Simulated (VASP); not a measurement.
# A VASP study of MnS (Alabandite) (AM05 + U): structure first, properties next, part 2 of 10

Aim: relax MnS (Alabandite), then compute properties on the relaxed cell. The start is a cell from a database of measured crystal structures.

VASP 6.6.1, plane waves and PAW; the level of theory is named at each step.

So far, gap on the k-mesh (eV): step 2 (magnetic order: ferromagnetic) 1.01.

### 3. Magnetic order: antiferromagnetic, q = (0, 0, 1/2)

This step: AM05, DFT+U (Mn d 5 eV), spin-polarised from an antiferromagnetic start; plane waves and PAW (Mn_pv, S) (VASP 6.6.1).

System of this step: MnS (Alabandite). The structure is cubic, space group Fm-3m (No. 225). Conventional cell: a = 5.224 Å, b = 5.224 Å, c = 5.224 Å, α = 90.00°, β = 90.00°, γ = 90.00°. Nearest to Mn lie 6 S at 2.61 Å. S has 6 Mn at 2.61 Å nearest. Farther neighbours and most contacts between anions are not listed.

Next, a pattern with opposite moments, which needs a doubled cell; q is given in the reciprocal vectors of the primitive cell.

File INCAR:

```
SYSTEM = MnS
PREC = Accurate
ENCUT = 400
EDIFF = 1E-06
NELM = 100
ISMEAR = 0
SIGMA = 0.05
LREAL = .FALSE.
ALGO = Normal
GGA = AM
NBANDS = 27
ISPIN = 2
MAGMOM = 4 -4 0 0
LDAU = .TRUE.
LDAUTYPE = 2
LDAUL = 2 -1
LDAUU = 5 0
LDAUJ = 0 0
LDAUPRINT = 1
LASPH = .TRUE.
LMAXMIX = 4
LORBIT = 11
LWAVE = .FALSE.
LCHARG = .FALSE.
KPAR = 4
ISIF = 2
```

File POSCAR:

```
MnS
1.0
    0.0000000000      2.6118000000      2.6118000000
    2.6118000000      0.0000000000      2.6118000000
    5.2236000000      5.2236000000      0.0000000000
Mn S
2 2
Direct
    0.0000000000      0.0000000000      0.0000000000
    0.0000000000      0.0000000000      0.5000000000
    0.5000000000      0.5000000000      0.2500000000
    0.5000000000      0.5000000000      0.7500000000
```

File KPOINTS:

```
Automatic mesh
0
Gamma
7 7 7
0 0 0
```

The projector-augmented-wave data sets are Mn_pv and S (PBE family, release 64).

Launch:

```sh
> mpirun -np 4 vasp_std
```

The log of the run:

```text
[banner, memory and clock lines left out]
running    4 mpi-ranks, on    1 nodes
 distrk:  each k-point on    1 cores,    4 groups
 distr:  one band on    1 cores,    1 groups

 POSCAR found type information on POSCAR MnS
 POSCAR found :  2 types and       4 ions
 [... a notice as in an earlier step ...]

 LDA part: xc-table for (Slater+PW92), standard interpolation
 POSCAR, INCAR and KPOINTS ok, starting setup
 FFT: planning ... GRIDC
 FFT: planning ... GRID_SOFT
 FFT: planning ... GRID
 WAVECAR not read
 entering main loop
       N       E                     dE             d eps       ncg     rms          rms(c)
DAV:   1     0.335466054477E+03    0.33547E+03   -0.18618E+04  5264   0.126E+03
DAV:   2     0.158589562639E+01   -0.33388E+03   -0.32248E+03  4830   0.374E+02
DAV:   3    -0.230955885493E+02   -0.24681E+02   -0.24273E+02  5596   0.106E+02
DAV:   4    -0.237631971859E+02   -0.66761E+00   -0.66568E+00  5512   0.174E+01
DAV:   5    -0.237751502685E+02   -0.11953E-01   -0.11950E-01  5642   0.263E+00    0.159E+01
DAV:   6    -0.248748042793E+02   -0.10997E+01   -0.20763E+01  4881   0.465E+01    0.169E+01
DAV:   7    -0.259313675958E+02   -0.10566E+01   -0.32854E+00  5078   0.137E+01    0.947E+00
DAV:   8    -0.258951128957E+02    0.36255E-01   -0.29493E-01  5456   0.432E+00    0.570E+00
DAV:   9    -0.259454955963E+02   -0.50383E-01   -0.49407E-02  5148   0.258E+00    0.558E-01
DAV:  10    -0.259452010645E+02    0.29453E-03   -0.15882E-02  5830   0.149E+00    0.348E-01
DAV:  11    -0.259457294999E+02   -0.52844E-03   -0.19361E-03  5183   0.325E-01    0.238E-01
DAV:  12    -0.259459869297E+02   -0.25743E-03   -0.41513E-04  5457   0.149E-01    0.819E-02
DAV:  13    -0.259460056828E+02   -0.18753E-04   -0.28824E-05  5734   0.424E-02    0.240E-02
DAV:  14    -0.259460103528E+02   -0.46700E-05   -0.35916E-06  5149   0.145E-02    0.881E-03
DAV:  15    -0.259460122357E+02   -0.18829E-05   -0.23512E-06  4507   0.129E-02    0.366E-03
DAV:  16    -0.259460123027E+02   -0.67066E-07   -0.81650E-07  3178   0.559E-03
   1 F= -.25946012E+02 E0= -.25946012E+02  d E =-.177872E-23  mag=    -0.0000
```

The job ended after 66 s (4 MPI ranks of AMD EPYC 7R43, shared host; peak memory 0.81 GiB).

From OUTCAR (step 3):

```text
  LATTYP: Found a trigonal (rhomboedric) cell.
 ALAT       =     6.3975773102
 COS(alpha) =     0.8333333333

 Subroutine GETGRP returns: Found 12 space group operations
 (whereof 12 operations were pure point group operations)

The static configuration has the point symmetry D_3d.

 Found     44 irreducible k-points:

   k-points           NKPTS =     44   k-points in BZ     NKDIM =     44   number of bands    NBANDS=     27

   dimension x,y,z NGX =    24 NGY =   24 NGZ =   48
   dimension x,y,z NGXF=    48 NGYF=   48 NGZF=   96

   ENCUT  =  400.0 eV  29.40 Ry    5.42 a.u.   6.02  6.02 12.05*2*pi/ulx,y,z

   NELECT =      38.0000    total number of electrons

atom =   1  type =  1  l = 2

 onsite density matrix

spin component  1

  0.9357 -0.0001 -0.0008 -0.0001 -0.0000
 -0.0001  0.9357 -0.0004  0.0001  0.0007
 -0.0008 -0.0004  0.9565 -0.0004  0.0000
 -0.0001  0.0001 -0.0004  0.9357 -0.0007
 -0.0000  0.0007  0.0000 -0.0007  0.9565

spin component  2

  0.0144 -0.0000  0.0007 -0.0000  0.0000
 -0.0000  0.0144  0.0003  0.0000 -0.0006
  0.0007  0.0003  0.0785  0.0003 -0.0000
 -0.0000  0.0000  0.0003  0.0144  0.0006
  0.0000 -0.0006 -0.0000  0.0006  0.0785

 occupancies and eigenvectors

  o =  0.0144  v =  0.0000  0.0000  0.0000  0.0000  0.0000 -0.0966  0.6538  0.0015 -0.7504  0.0126      0.0000  0.0000  0.0000  0.0000  0.0000  0.0000  0.0000  0.0000  0.0000  0.0000
  o =  0.0144  v =  0.0000  0.0000  0.0000  0.0000  0.0000 -0.8107 -0.4890  0.0126 -0.3216 -0.0015      0.0000  0.0000  0.0000  0.0000  0.0000  0.0000  0.0000  0.0000  0.0000  0.0000
  o =  0.0144  v =  0.0000  0.0000  0.0000  0.0000  0.0000 -0.5774  0.5774  0.0000  0.5774  0.0000      0.0000  0.0000  0.0000  0.0000  0.0000  0.0000  0.0000  0.0000  0.0000  0.0000
  o =  0.0785  v =  0.0000  0.0000  0.0000  0.0000  0.0000  0.0104  0.0046  0.9981  0.0057  0.0610      0.0000  0.0000  0.0000  0.0000  0.0000  0.0000  0.0000  0.0000  0.0000  0.0000
  o =  0.0785  v =  0.0000  0.0000  0.0000  0.0000  0.0000 -0.0006 -0.0093 -0.0610  0.0087  0.9981      0.0000  0.0000  0.0000  0.0000  0.0000  0.0000  0.0000  0.0000  0.0000  0.0000
  o =  0.9356  v =  0.7898  0.2185  0.0448  0.5713  0.0116  0.0000  0.0000  0.0000  0.0000  0.0000      0.0000  0.0000  0.0000  0.0000  0.0000  0.0000  0.0000  0.0000  0.0000  0.0000
  o =  0.9356  v =  0.2037  0.7858  0.0116 -0.5821 -0.0448  0.0000  0.0000  0.0000  0.0000  0.0000      0.0000  0.0000  0.0000  0.0000  0.0000  0.0000  0.0000  0.0000  0.0000  0.0000
  o =  0.9358  v =  0.5774 -0.5774 -0.0000 -0.5774  0.0000  0.0000  0.0000  0.0000  0.0000  0.0000      0.0000  0.0000  0.0000  0.0000  0.0000  0.0000  0.0000  0.0000  0.0000  0.0000
  o =  0.9565  v =  0.0000  0.0327  0.0000 -0.0327  0.9989  0.0000  0.0000  0.0000  0.0000  0.0000      0.0000  0.0000  0.0000  0.0000  0.0000  0.0000  0.0000  0.0000  0.0000  0.0000
  o =  0.9565  v = -0.0378 -0.0189  0.9989 -0.0189 -0.0000  0.0000  0.0000  0.0000  0.0000  0.0000      0.0000  0.0000  0.0000  0.0000  0.0000  0.0000  0.0000  0.0000  0.0000  0.0000

atom =   2  type =  1  l = 2

 onsite density matrix

spin component  1

  0.0144 -0.0000  0.0007 -0.0000 -0.0000
 -0.0000  0.0144  0.0003  0.0000 -0.0006
  0.0007  0.0003  0.0785  0.0003 -0.0000
 -0.0000  0.0000  0.0003  0.0144  0.0006
 -0.0000 -0.0006 -0.0000  0.0006  0.0785

spin component  2

  0.9357 -0.0001 -0.0008 -0.0001  0.0000
 -0.0001  0.9357 -0.0004  0.0001  0.0007
 -0.0008 -0.0004  0.9565 -0.0004  0.0000
 -0.0001  0.0001 -0.0004  0.9357 -0.0007
  0.0000  0.0007  0.0000 -0.0007  0.9565

 occupancies and eigenvectors

  o =  0.0144  v = -0.4062  0.4102  0.0063 -0.8164  0.0110  0.0000  0.0000  0.0000  0.0000  0.0000      0.0000  0.0000  0.0000  0.0000  0.0000  0.0000  0.0000  0.0000  0.0000  0.0000
  o =  0.0144  v = -0.7082 -0.7059  0.0110 -0.0023 -0.0063  0.0000  0.0000  0.0000  0.0000  0.0000      0.0000  0.0000  0.0000  0.0000  0.0000  0.0000  0.0000  0.0000  0.0000  0.0000
  o =  0.0144  v = -0.5774  0.5774  0.0000  0.5774  0.0000  0.0000  0.0000  0.0000  0.0000  0.0000      0.0000  0.0000  0.0000  0.0000  0.0000  0.0000  0.0000  0.0000  0.0000  0.0000
  o =  0.0785  v =  0.0104  0.0048  0.9992  0.0055  0.0384  0.0000  0.0000  0.0000  0.0000  0.0000      0.0000  0.0000  0.0000  0.0000  0.0000  0.0000  0.0000  0.0000  0.0000  0.0000
  o =  0.0785  v = -0.0004 -0.0092 -0.0384  0.0088  0.9992  0.0000  0.0000  0.0000  0.0000  0.0000      0.0000  0.0000  0.0000  0.0000  0.0000  0.0000  0.0000  0.0000  0.0000  0.0000
  o =  0.9356  v =  0.0000  0.0000  0.0000  0.0000  0.0000  0.7641  0.6292  0.0434  0.1349 -0.0162      0.0000  0.0000  0.0000  0.0000  0.0000  0.0000  0.0000  0.0000  0.0000  0.0000
  o =  0.9356  v =  0.0000  0.0000  0.0000  0.0000  0.0000 -0.2854  0.5190 -0.0162 -0.8044 -0.0434      0.0000  0.0000  0.0000  0.0000  0.0000  0.0000  0.0000  0.0000  0.0000  0.0000
  o =  0.9358  v =  0.0000  0.0000  0.0000  0.0000  0.0000 -0.5774  0.5774  0.0000  0.5774  0.0000      0.0000  0.0000  0.0000  0.0000  0.0000  0.0000  0.0000  0.0000  0.0000  0.0000
  o =  0.9565  v =  0.0000  0.0000  0.0000  0.0000  0.0000  0.0358  0.0284 -0.9462  0.0074  0.3201      0.0000  0.0000  0.0000  0.0000  0.0000  0.0000  0.0000  0.0000  0.0000  0.0000
  o =  0.9565  v =  0.0000  0.0000  0.0000  0.0000  0.0000 -0.0121  0.0249  0.3201 -0.0371  0.9462      0.0000  0.0000  0.0000  0.0000  0.0000  0.0000  0.0000  0.0000  0.0000  0.0000

 E-fermi :   5.9494

 spin component 1
 k-point     1 :       0.0000    0.0000    0.0000
  band No.  band energies     occupation
    ...
     15       4.8133      1.00000
     16       4.8133      1.00000
     17       4.9702      1.00000
     18       4.9702      1.00000
     19       4.9734      1.00000
     20       8.6698      0.00000
     21       9.2553      0.00000
     22       9.2553      0.00000
     23       9.2927      0.00000
     24       9.5576      0.00000
    ...

 k-point     2 :       0.1429    0.0000    0.0000
  band No.  band energies     occupation
    ...
     15       3.7398      1.00000
     16       3.9716      1.00000
     17       4.3080      1.00000
     18       5.2242      1.00000
     19       5.2350      1.00000
     20       8.9425      0.00000
     21       9.1727      0.00000
     22       9.4748      0.00000
     23       9.7934      0.00000
     24       9.8189      0.00000
    ...

 k-point     3 :       0.2857    0.0000    0.0000
  band No.  band energies     occupation
    ...
     15       2.4053      1.00000
     16       2.9207      1.00000
     17       3.7727      1.00000
     18       5.1482      1.00000
     19       5.1938      1.00000
     20       8.5066      0.00000
     21       9.2147      0.00000
     22       9.6680      0.00000
     23       9.7755      0.00000
     24      10.0396      0.00000
    ...

 k-point     4 :       0.4286    0.0000    0.0000
  band No.  band energies     occupation
    ...
     15       1.9391      1.00000
     16       3.1992      1.00000
     17       3.4186      1.00000
     18       4.9408      1.00000
     19       5.1042      1.00000
     20       8.1892      0.00000
     21       8.2455      0.00000
     22       9.5269      0.00000
     23      10.0036      0.00000
     24      10.3035      0.00000
    ...

  Total       -0.3287025     -0.3287025     -0.3287025     -0.0690251      0.0690251      0.0690251
  in kB       -7.3898197     -7.3898197     -7.3898197     -1.5518083      1.5518083      1.5518083
  external PRESSURE =      -7.3898197 kB  Pullay stress =       0.0000000 kB

  energy-cutoff  :      400.00
  volume of cell :       71.27
      direct lattice vectors                 reciprocal lattice vectors
     0.000000000  2.611800000  2.611800000    -0.191438854  0.191438854  0.191438854
     2.611800000  0.000000000  2.611800000     0.191438854 -0.191438854  0.191438854
     5.223600000  5.223600000  0.000000000     0.095719427  0.095719427 -0.095719427

 POSITION                                       TOTAL-FORCE (eV/Angst)
 -----------------------------------------------------------------------------------
      0.00000      0.00000      0.00000        -0.000000     -0.000000      0.000000
      2.61180      2.61180      0.00000         0.000000      0.000000      0.000000
      2.61180      2.61180      2.61180        -0.000000     -0.000000     -0.000000
      5.22360      5.22360      2.61180         0.000000      0.000000     -0.000000
 -----------------------------------------------------------------------------------
    total drift:                                0.000000      0.000000     -0.000000

  FREE ENERGIE OF THE ION-ELECTRON SYSTEM (eV)
  ---------------------------------------------------
  free  energy   TOTEN  =       -25.9460123027 eV

  energy  without entropy=      -25.9460123027  energy(sigma->0) =      -25.94601230

 total charge
# of ion       s       p       d       tot
------------------------------------------
    1        0.219   6.171   4.903  11.292
    2        0.219   6.171   4.903  11.292
    3        1.313   2.439   0.000   3.752
    4        1.313   2.439   0.000   3.752
--------------------------------------------------
tot          3.064  17.219   9.805  30.088

 magnetization (x)
# of ion       s       p       d       tot
------------------------------------------
    1        0.021   0.021   4.510   4.552
    2       -0.021  -0.021  -4.510  -4.552
    3        0.000   0.000   0.000   0.000
    4        0.000   0.000   0.000   0.000
--------------------------------------------------
tot          0.000   0.000   0.000   0.000

[... 6 further parts left out ...]
```

This step gave:

| Item | Value |
| --- | --- |
| SCF cycles | 16 |
| electrons | 38 |
| bands | 27 |
| irreducible k-points | 44 |
| symmetry operations | 12 |
| free energy (TOTEN) | -25.95 eV |
| Fermi energy | 5.949 eV |
| pressure | -0.7390 GPa |
| valence top at k | 0, 0, 0.4286 |
| least direct gap at k | 0.4286, 0, 0 |
| gap on the k-mesh | 2.511 eV |
| least direct gap on the k-mesh | 3.085 eV |

Spin moment in the PAW sphere by atom:

| atom | spin moment in the PAW sphere (μB) |
| --- | --- |
| Mn1 | 4.55 |
| Mn2 | -4.55 |
| S3 | 0.00 |
| S4 | 0.00 |

The energy lies -13.9 meV an atom from the first pattern. The run ends antiferromagnetic with a largest moment of 4.55 μB, and the mesh shows a gap of 2.51 eV.

(Continued in part 3 of 10.)

[Lines on the potential files, build, host, timing and source positions are cut from VASP's logs without a mark.]

[Logs are printed without paths, hosts, clocks, repeated set-up lines and the standing remarks that a program may print on its own settings, such as how far it seeks lower states.]

[Hosts, paths, dates, database ids (printed as entryN), source tags and the programs' standing remarks are cut or masked in the printed files.]

[A measured line is paired with the nearest computed mode of its activity, which favours agreement.]

[In band tables of VASP the shares of atoms and orbitals are scaled to a sum of 1 inside the atoms' spheres.]
